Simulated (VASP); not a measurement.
These are PBEsol GGA + U (Dudarev), VASP's PBE PAW potentials (set 64) (plane waves; VASP) values and carry that method's errors.

Input for VASP

**POSCAR**
```
ZnSnO3
1
    2.7257430000     1.5737090000     4.8306230000
   -2.7257430000     1.5737090000     4.8306230000
    0.0000000000    -3.1474180000     4.8306230000
Zn Sn O
2 2 6
Direct
  0.2840700000   0.2840700000   0.2840700000
  0.7840700000   0.7840700000   0.7840700000
  0.0018400000   0.0018400000   0.0018400000
  0.5018400000   0.5018400000   0.5018400000
  0.8927700000   0.2128100000   0.6071000000
  0.6071000000   0.8927700000   0.2128100000
  0.2128100000   0.6071000000   0.8927700000
  0.1071000000   0.7128100000   0.3927700000
  0.7128100000   0.3927700000   0.1071000000
  0.3927700000   0.1071000000   0.7128100000
```

### KPOINTS
```
K-points
0
G
  6 6 6
0.5 0.5 0.5
```

INCAR:
```
SYSTEM = ZnSnO3
PREC = Accurate
ENCUT = 400
EDIFF = 1E-6
NELM = 100
ALGO = Normal
LREAL = .FALSE.
LASPH = .TRUE.
ISMEAR = 0
SIGMA = 0.01
GGA = PS
LMAXMIX = 4
LWAVE = .FALSE.
LCHARG = .FALSE.
ISIF = 2
LDAU = .TRUE.
LDAUTYPE = 2
LDAUL = 2 -1 -1
LDAUU = 2.0 0 0
LDAUJ = 0 0 0
```

POTCAR, in this order: Zn Sn_d O (PBE.64 set). Program: vasp_std.

What will the output report for the number of irreducible k-points (NKPTS), largest plane-wave count, number of space-group operations, FFT grid (NGX, NGY, NGZ)?

number of irreducible k-points (NKPTS): 28
largest plane-wave count: 2277
number of space-group operations: 6
FFT grid (NGX, NGY, NGZ): 40 × 40 × 40

The structure comes from a computed database's ZnSnO3 entry; how it stands against other phases isn't given here. The cell was scaled and not relaxed: it is stretched well past its equilibrium volume (pressure about -20 GPa at this level). The run is one of a series of settings (LDAU = .TRUE., LDAUJ = 0 0 0, LDAUL = 2 -1 -1, LDAUTYPE = 2, LDAUU = 2.0 0 0 against the base run), some of them coarse on purpose.
